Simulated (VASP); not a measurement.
VASP runs on KNbO3 (space group P4mm) share one base input (PBE GGA, plane waves, VASP's PBE PAW potentials (set 64)) and change the settings named in each case.

**KPOINTS**
```
K-points
0
gamma
 5 5 5
0 0 0
```

File POSCAR:
```
KNbO3
1
    4.0129700000     0.0000000000     0.0000000000
    0.0000000000     4.0129700000     0.0000000000
    0.0000000000     0.0000000000     4.1102900000
K Nb O
1 1 3
Direct
  0.5000000000   0.5000000000   0.4999500000
  0.0000000000   0.0000000000   0.0149200000
  0.5000000000   0.0000000000   0.9741400000
  0.0000000000   0.5000000000   0.9741400000
  0.0000000000   0.0000000000   0.4716500000
```

### INCAR
```
! general
SYSTEM   =  KNbO3
PREC     =  Accurate
ENCUT    =  520
LREAL    =  F
LASPH    =  T

! electronic loop
EDIFF    =  1E-6
NELM     =  100
ALGO     =  Normal
LMAXMIX  =  4

! smearing
ISMEAR   =  0
SIGMA    =  0.05

! functional
GGA      =  PE

! ions
ISIF     =  2

! output
LWAVE    =  F
LCHARG   =  F
```

POTCAR, in this order: K_sv Nb_sv O (PBE.64 set). Program: vasp_std.

```tsv
change	E(σ→0) (eV/atom)	pressure (GPa)	largest force (eV/Å)	irreducible k-points
base run	-7.7752	-0.48	0.370	18
KPOINTS 2×2×2 Monkhorst-Pack mesh	-7.8642	-0.98	1.666	1
KPOINTS 3×3×3 Monkhorst-Pack mesh	-7.7613	-0.41	0.779	6
KPOINTS 4×4×4 Monkhorst-Pack mesh	-7.7768	-0.45	0.349	6
KPOINTS 7×7×7 Monkhorst-Pack mesh	…	…	…	40
```

### Question
Complete the blanks.

### Answer

- KPOINTS 7×7×7 Monkhorst-Pack mesh, E(σ→0) (eV/atom): -7.7753
- KPOINTS 7×7×7 Monkhorst-Pack mesh, pressure (GPa): -0.46
- KPOINTS 7×7×7 Monkhorst-Pack mesh, largest force (eV/Å): 0.368

Left out are runs that ran out of time, are held back, or changed the cell or the kind of run, fixed moments of cells without a moment, rows past the twelfth, gaps on odd meshes, pressures of charged cells and columns that move by less than the noise.

The structure comes from a computed database's KNbO3 entry (P4mm); how it stands against other phases isn't given here. The cell was not relaxed at this level, forces remain on its atoms.
